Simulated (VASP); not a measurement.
# Cu2IBr (Ima2) in VASP: relaxation of cell and atoms with PBE

Aim: the relaxation of cell and atoms of Cu2IBr with PBE.

All numbers are computed with VASP 6.6.1; they aren't measurements. Logs are shortened: lines on timing, memory, paths and dates and some standing lists are left out, and cuts for length are marked.

### 1 The structure

It takes space group Ima2 (No. 46, orthorhombic). The conventional cell has a = 8.370 Å, b = 8.370 Å, c = 11.837 Å, α = 90.00°, β = 90.00°, γ = 90.00°. Around Cu (site symmetry m) lie 3 Br at 2.56 Å and 1 I at 2.56 Å. Around Cu (site symmetry 1) lie 2 Br at 2.56 Å and 2 I at 2.56 Å. Cu (site symmetry m) is surrounded by 1 Br at 2.56 Å and 3 I at 2.56 Å. Around Br (site symmetry 2) lie 4 Cu at 2.56 Å. Br (site symmetry m) is surrounded by 4 Cu at 2.56 Å. I (site symmetry m) is surrounded by 4 Cu at 2.56 Å. I (site symmetry 2) has 4 Cu at 2.56 Å as nearest neighbours.

The cell was built by a generator and needn't be a form met in nature.

### 2 Relaxation of cell and atoms, PBE, collinear spin, ferromagnetic start

File INCAR:

```
PREC = Accurate
ENCUT = 600
EDIFF = 1E-6
ISMEAR = 0
SIGMA = 0.03
LREAL = False
LASPH = True
NELM = 150
ALGO = Normal
ISIF = 3
LWAVE = False
LCHARG = False
ISPIN = 2
MAGMOM = 1 1 1 1 1 1 1 1 0 0 0 0 0 0 0 0
LORBIT = 11
LMAXMIX = 4
GGA = PE
IBRION = 2
NSW = 90
EDIFFG = -0.01
AMIX = 0.2
BMIX = 1E-4
AMIX_MAG = 0.8
BMIX_MAG = 1E-4
LUSENCCL = False
```

File KPOINTS:

```
regular mesh
0
Gamma
  4 4 4
```

File POSCAR:

```
Cu2IBr
1.0
    0.0000000000      5.9185818800     -5.9185818800
    5.9185818800      5.9185818800      0.0000000000
    5.9185818800      0.0000000000     -5.9185818800
Cu Br I
8 4 4
Direct
    0.3750000000      0.3750000000      0.3750000000
    0.3750000000      0.8750000000      0.3750000000
    0.8750000000      0.3750000000      0.3750000000
    0.8750000000      0.8750000000      0.3750000000
    0.3750000000      0.3750000000      0.8750000000
    0.3750000000      0.8750000000      0.8750000000
    0.8750000000      0.3750000000      0.8750000000
    0.8750000000      0.8750000000      0.8750000000
    0.5000000000      0.0000000000      0.5000000000
    0.5000000000      0.5000000000      0.5000000000
    0.0000000000      0.0000000000      0.5000000000
    0.5000000000      0.5000000000      0.0000000000
    0.0000000000      0.5000000000      0.5000000000
    0.5000000000      0.0000000000      0.0000000000
    0.0000000000      0.0000000000      0.0000000000
    0.0000000000      0.5000000000      0.0000000000
```

Potentials or basis: VASP PAW PBE potentials, release 64 (Cu, Br, I).

Started as:

```sh
$ cat potpaw_PBE.64/Cu/POTCAR potpaw_PBE.64/Br/POTCAR potpaw_PBE.64/I/POTCAR > POTCAR
$ mpirun -np 1 vasp_std > vasp.out
```

OUTCAR:

```text
PREC = Accurate
   ENCUT = 600
   EDIFF = 1E-6
   ISMEAR = 0
   LREAL = False
   LASPH = True
   NELM = 150
   ISIF = 3
   ISPIN = 2
   LORBIT = 11
   GGA = PE
   IBRION = 2
   NSW = 90
   EDIFFG = -0.01
   AMIX = 0.2
   AMIX_MAG = 0.8

 ion  position               nearest neighbor table
   1  0.375  0.375  0.375-  10 2.56   9 2.56  12 2.56  13 2.56
   2  0.375  0.875  0.375-   9 2.56  10 2.56  11 2.56  14 2.56
   3  0.875  0.375  0.375-  13 2.56  11 2.56  10 2.56  16 2.56
   4  0.875  0.875  0.375-  11 2.56   9 2.56  13 2.56  15 2.56
   5  0.375  0.375  0.875-  12 2.56  10 2.56  14 2.56  16 2.56
   6  0.375  0.875  0.875-  14 2.56  12 2.56   9 2.56  15 2.56
[... 8 lines left out ...]
  15  0.000  0.000  0.000-   8 2.56   6 2.56   7 2.56   4 2.56
  16  0.000  0.500  0.000-   7 2.56   5 2.56   3 2.56   8 2.56

  LATTYP: Found a face centered cubic cell.
 ALAT       =    11.8371637600

  Lattice vectors:

 A1 = (   0.0000000000,   5.9185818800,  -5.9185818800)
 A2 = (   5.9185818800,   5.9185818800,   0.0000000000)
 A3 = (   5.9185818800,   0.0000000000,  -5.9185818800)

Analysis of symmetry for initial positions (statically):
=====================================================================
 Subroutine PRICEL returns:
 Original cell was already a primitive cell.

 Routine SETGRP: Setting up the symmetry group for a
 face centered cubic supercell.

 Subroutine GETGRP returns: Found  4 space group operations
 (whereof  2 operations were pure point group operations)
 out of a pool of 48 trial point group operations.

The static configuration has the point symmetry C_2 .
 The point group associated with its full space group is C_2v.

Analysis of symmetry for dynamics (positions and initial velocities):
=====================================================================
 Subroutine PRICEL returns:
 Original cell was already a primitive cell.

 Routine SETGRP: Setting up the symmetry group for a
 face centered cubic supercell.

 Subroutine GETGRP returns: Found  4 space group operations
 (whereof  2 operations were pure point group operations)
 out of a pool of 48 trial point group operations.

The dynamic configuration has the point symmetry C_2 .
 The point group associated with its full space group is C_2v.

Analysis of structural, dynamic, and magnetic symmetry:
=====================================================================
 Subroutine PRICEL returns:
 Original cell was already a primitive cell.

 Routine SETGRP: Setting up the symmetry group for a
 face centered cubic supercell.

 Subroutine GETGRP returns: Found  4 space group operations
 (whereof  2 operations were pure point group operations)
 out of a pool of 48 trial point group operations.

The overall configuration has the point symmetry C_2 .
 The point group associated with its full space group is C_2v.

 Subroutine INISYM returns: Found  4 space group operations
 (whereof  2 operations are pure point group operations),
 and found     1 'primitive' translations

----------------------------------------------------------------------------------------

                                     Primitive cell

  volume of cell :     414.6512

  direct lattice vectors                    reciprocal lattice vectors
     0.000000000  5.918581880 -5.918581880    -0.084479696  0.084479696 -0.084479696
     5.918581880  5.918581880  0.000000000     0.084479696  0.084479696  0.084479696
     5.918581880  0.000000000 -5.918581880     0.084479696 -0.084479696 -0.084479696

  length of vectors
     8.370138765  8.370138765  8.370138765     0.146323126  0.146323126  0.146323126

  position of ions in fractional coordinates (direct lattice)
     0.375000000  0.375000000  0.375000000
     0.375000000  0.875000000  0.375000000
     0.875000000  0.375000000  0.375000000
     0.875000000  0.875000000  0.375000000
     0.375000000  0.375000000  0.875000000
     0.375000000  0.875000000  0.875000000
[... 8 lines left out ...]
     0.000000000  0.000000000  0.000000000
     0.000000000  0.500000000  0.000000000

  ion indices of the primitive-cell ions
   primitive index   ion index
                 1           1
                 2           2
                 3           3
                 4           4
                 5           5
                 6           6
[... 8 lines left out ...]
                15          15
                16          16

----------------------------------------------------------------------------------------

 KPOINTS: regular mesh

[... 26 lines left out ...]
  0.000000  0.250000  0.000000      4.000000
  0.500000  0.000000  0.000000      2.000000
  0.000000  0.500000  0.000000      2.000000
  0.250000  0.250000  0.000000      4.000000
[... 10 lines left out ...]
 -0.250000  0.500000  0.250000      2.000000
  0.250000 -0.250000  0.500000      4.000000
   k-points           NKPTS =     18   k-points in BZ     NKDIM =     18   number of bands    NBANDS=     90
   number of dos      NEDOS =    301   number of ions     NIONS =     16
   total plane-waves  NPLWV = 343000
   dimension x,y,z NGX =    70 NGY =   70 NGZ =   70
   dimension x,y,z NGXF=   140 NGYF=  140 NGZF=  140
   ions per type =               8   4   4
   NGX,Y,Z   is equivalent  to a cutoff of  13.90, 13.90, 13.90 a.u.
   NGXF,Y,Z  is equivalent  to a cutoff of  27.81, 27.81, 27.81 a.u.
 SYSTEM =  unknown system
   PREC   = accura    normal or accurate (medium, high low for compatibility)
   ISTART =      0    job   : 0-new  1-cont  2-samecut
   ICHARG =      2    charge: 1-file 2-atom 10-const
   ISPIN  =      2    spin polarized calculation?
   LNONCOLLINEAR =      F non collinear calculations
   LSORBIT =      F    spin-orbit coupling
   LASPH  =      T    aspherical Exc in radial PAW
   ENCUT  =  600.0 eV  44.10 Ry    6.64 a.u.  16.72 16.72 16.72*2*pi/ulx,y,z
   NELM   =    150;   NELMIN=  2; NELMDL= -5     # of ELM steps
   EDIFF  = 0.1E-05   stopping-criterion for ELM
   LREAL  =      F    real-space projection
   EDIFFG = -.1E-01   stopping-criterion for IOM
   NSW    =     90    number of steps for IOM
   IBRION =      2    ionic relax: 0-MD 1-quasi-New 2-CG
   NFREE  =      1    steps in history (QN), initial steepest desc. (CG)
   ISIF   =      3    stress and relaxation
   ISYM   =      2    0-nonsym 1-usesym 2-fastsym
   POTIM  = 0.5000    time-step for ionic-motion
   TEBEG  =    0.0;   TEEND  =   0.0 temperature during run
   PSTRESS=    0.0 pullay stress
   NELECT =     144.0000    total number of electrons
   NUPDOWN=      -1.0000    fix difference up-down
   EMIN   =  10.00;   EMAX   =-10.00  energy-range for DOS
   EFERMI =   0.00;   METHOD = LEGACY
   ISMEAR =     0;   SIGMA  =   0.03  broadening in eV -4-tet -1-fermi 0-gaus
   EFERMI_NEDOS =   21; number of points for ismear=-14 and -15
   IALGO  =     38    algorithm
   IMIX   =      4    mixing-type and parameters
     AMIX     =   0.20;   BMIX     =  0.00
     AMIX_MAG =   0.80;   BMIX_MAG =  0.00
  volume/ion in A,a.u.               =      25.92       174.89
  Fermi-wavevector in a.u.,A,eV,Ry     =   1.150716  2.174537 18.016106  1.324146
  Thomas-Fermi vector in A             =   2.287378
   LORBIT       =     11    0 simple, 1 ext, 2 COOP (PROOUT), +10 PAW based schemes
   GGA     = PE    functional components
   LHFCALC =     F    Hartree Fock is set to
   AEXX    =    0.0000 exact exchange contribution
   IVDW    =     0    specifies the selected vdW correction
   LEPSILON=     F    determine dielectric tensor
   LRPA    =     F    only Hartree local field effects (RPA)
 conjugate gradient relaxation of ions
 spin polarized calculation
 Gauss-broadening in eV      SIGMA  =   0.03
  energy-cutoff  :      600.00
  volume of cell :      414.65
 maximum number of plane-waves:     13888
 NGX is ok and might be reduce to    70
   NGX = 33   NGY = 33   NGZ = 33

--------------------------------------- Ionic step        1  -------------------------------------------

 number of electron     143.9999961 magnetization       0.0004058

 number of electron     143.9999961 magnetization      -0.0000098

 Free energy of the ion-electron system (eV)
  ---------------------------------------------------
  ext. energy  EPLUGINS =         0.00000000
  ---------------------------------------------------
  free energy    TOTEN  =       -45.59107715 eV

  energy without entropy =      -45.59107715  energy(sigma->0) =      -45.59107715

------------------------ aborting loop because EDIFF is reached ----------------------------------------

  FORCE on cell =-STRESS in cart. coord.  units (eV):
  Direction    XX          YY          ZZ          XY          YZ          ZX
  --------------------------------------------------------------------------------------
  -------------------------------------------------------------------------------------
  Total        0.3735560      0.3735560      0.5665761      0.1950022      0.0000000      0.0000000
  in kB        1.4433889      1.4433889      2.1892020      0.7534718      0.0000000      0.0000000
  external PRESSURE =       1.6919933 kB  Pullay stress =       0.0000000 kB
[... 135 lines left out ...]
  FREE ENERGIE OF THE ION-ELECTRON SYSTEM (eV)
  ---------------------------------------------------
  free  energy   TOTEN  =       -45.6172441997 eV

  energy  without entropy=      -45.6172441997  energy(sigma->0) =      -45.61724420

[... ionic steps 4 to 11 ...]

--------------------------------------- Ionic step       12  -------------------------------------------

 number of electron     144.0000017 magnetization       0.0000000

 number of electron     144.0000017 magnetization      -0.0000000
[... 101 lines left out ...]
 number of electron     144.0000016 magnetization       0.0000000

 number of electron     144.0000016 magnetization      -0.0000000

 Free energy of the ion-electron system (eV)
  ---------------------------------------------------
  ext. energy  EPLUGINS =         0.00000000
  ---------------------------------------------------
  free energy    TOTEN  =       -45.64263661 eV

  energy without entropy =      -45.64263661  energy(sigma->0) =      -45.64263661

 E-fermi :   3.8730     XC(G=0):  -8.9479

 val. band max:        3.6917556481   @ k =   0.0000   0.0000   0.0000
 cond. band min:       4.3639184052   @ k =   0.0000   0.0000   0.0000
 fundamental gap:      0.6721627571
 Fermi energy:         3.8730318732

 spin component 1

 k-point     1 :       0.0000    0.0000    0.0000
  band No.  band energies     occupation
      1     -12.3438      1.00000
      2     -12.1960      1.00000
      3     -12.1365      1.00000
      4     -12.1157      1.00000
      5     -10.0365      1.00000
      6      -9.7898      1.00000
[... 1555 lines left out ...]
     83       8.1348      0.00000
     84       8.2221      0.00000
 Fermi energy:         3.8730318732

 spin component 2

 k-point     1 :       0.0000    0.0000    0.0000
  band No.  band energies     occupation
      1     -12.3438      1.00000
      2     -12.1960      1.00000
      3     -12.1365      1.00000
      4     -12.1157      1.00000
      5     -10.0365      1.00000
      6      -9.7898      1.00000
[... 1555 lines left out ...]
     83       8.1348      0.00000
     84       8.2221      0.00000
 [bands above 84 left out]

------------------------ aborting loop because EDIFF is reached ----------------------------------------

  FORCE on cell =-STRESS in cart. coord.  units (eV):
  Direction    XX          YY          ZZ          XY          YZ          ZX
  --------------------------------------------------------------------------------------
  -------------------------------------------------------------------------------------
  Total       -0.0979829     -0.0979829     -0.1043632     -0.0343858      0.0000000     -0.0000000
  in kB       -0.3791106     -0.3791106     -0.4037969     -0.1330437      0.0000000     -0.0000000
  external PRESSURE =      -0.3873393 kB  Pullay stress =       0.0000000 kB
[... 31 lines left out ...]
  FREE ENERGIE OF THE ION-ELECTRON SYSTEM (eV)
  ---------------------------------------------------
  free  energy   TOTEN  =       -45.6426366140 eV

  energy  without entropy=      -45.6426366140  energy(sigma->0) =      -45.64263661

 reached required accuracy - stopping structural energy minimisation

 total charge

# of ion       s       p       d       tot
------------------------------------------
    1        0.286   0.217   9.368   9.871
    2        0.286   0.217   9.368   9.871
    3        0.307   0.243   9.354   9.904
    4        0.307   0.243   9.354   9.904
    5        0.307   0.243   9.354   9.904
    6        0.307   0.243   9.354   9.904
[... 8 lines left out ...]
   15        1.492   2.768   0.059   4.319
   16        1.492   2.768   0.059   4.319
--------------------------------------------------
tot         14.826  25.840  75.240 115.906

 magnetization (x)

# of ion       s       p       d       tot
------------------------------------------
    1       -0.000   0.000  -0.000   0.000
    2       -0.000   0.000  -0.000   0.000
    3        0.000   0.000  -0.000  -0.000
    4        0.000   0.000  -0.000  -0.000
    5        0.000   0.000  -0.000  -0.000
    6        0.000   0.000  -0.000  -0.000
[... 8 lines left out ...]
   15       -0.000   0.000   0.000   0.000
   16       -0.000   0.000   0.000   0.000
--------------------------------------------------
tot         -0.000   0.000  -0.000   0.000
```

Wall time 1.6 h (1 × NVIDIA H100 80GB with 1 thread of AMD EPYC 7R13 (Zen 3), shared host); peak memory 2.4 GiB.

Results:

| Item | Value |
| --- | --- |
| Free energy | -45.6426 eV |
| Relaxed volume | 25.88 Å³/atom |
| Relaxed cell | a = 8.372 Å, b = 8.366 Å, c = 8.372 Å, α = 60.02°, β = 59.79°, γ = 60.02° |
| Space group after relaxing (to 0.05 Å) | Ima2 (No. 46) |
| Energy gained by relaxing | 3.2 meV/atom |
| Ionic steps | 14 |
| Pressure after relaxing | 0.0 GPa |
| Largest force after relaxing | 0.009 eV/Å |
| Band gap on the k mesh | 0.67 eV, direct |
| Net moment | 0.00 μB per cell |
| Valence electrons inside the program's atomic spheres | Cu 9.87, 9.90, 9.94; Br 4.85; I 4.31, 4.32 |

Forces on the atoms (eV/Å):
```
Cu   0.005 -0.005 -0.006
Cu  -0.005  0.005 -0.006
Cu   0.007  0.003  0.000
Cu  -0.003 -0.007  0.000
Cu  -0.007 -0.003  0.000
Cu   0.003  0.007  0.000
Cu  -0.002  0.002  0.002
Cu   0.002 -0.002  0.002
Br   0.000  0.000  0.003
Br   0.000  0.000  0.003
Br  -0.004  0.004  0.001
Br   0.004 -0.004  0.001
I    0.003 -0.003 -0.001
I   -0.003  0.003 -0.001
I    0.000  0.000  0.002
I    0.000  0.000  0.002
```

The path:
```
step  energy change (eV)  largest force (eV/Å)  pressure (GPa)  volume (Å³)
   1              0.0000                0.2129            0.17       414.65
   2             -0.0146                0.1730           -0.10       416.30
   3             -0.0262                0.1251           -0.37       418.40
   4             -0.0264                0.0494           -0.94       422.63
   5             -0.0299                0.0920           -0.44       420.09
   6             -0.0423                0.0660           -0.14       417.33
   7             -0.0457                0.0551           -0.14       416.22
   8             -0.0495                0.0328            0.11       414.02
   9             -0.0498                0.0321            0.02       413.73
  10             -0.0500                0.0346            0.10       413.15
  11             -0.0511                0.0252            0.06       413.58
  12             -0.0514                0.0165            0.00       413.99
  13             -0.0515                0.0103           -0.04       414.05
  14             -0.0516                0.0094           -0.04       414.09
```

Final structure:
```
Cu Br I
1.0
     0.00764    5.90833   -5.93111
     5.91598    5.91598    0.00000
     5.90833    0.00764   -5.93111
Cu Br I
8 4 4
Cartesian
  4.4080 4.4659 -4.4822
  7.4239 7.3660 -4.4822
  4.4445 7.3214 -7.4155
  7.4685 10.3455 -7.4155
  7.3875 4.5105 -7.4155
  10.2794 7.4025 -7.4155
  7.4334 7.3565 -10.3403
  10.3145 10.3914 -10.3403
  2.9580 2.9580 -5.9275
  5.9160 5.9160 -5.9275
  2.9504 0.0076 -2.9646
  2.9656 5.9084 -2.9646
  5.9046 2.9693 -2.9660
  5.9273 8.8626 -2.9660
  5.9160 5.9160 -0.0062
  2.9580 2.9580 -0.0062
```

Caveat: spin-orbit coupling is left out, which moves the levels of the heavy elements.
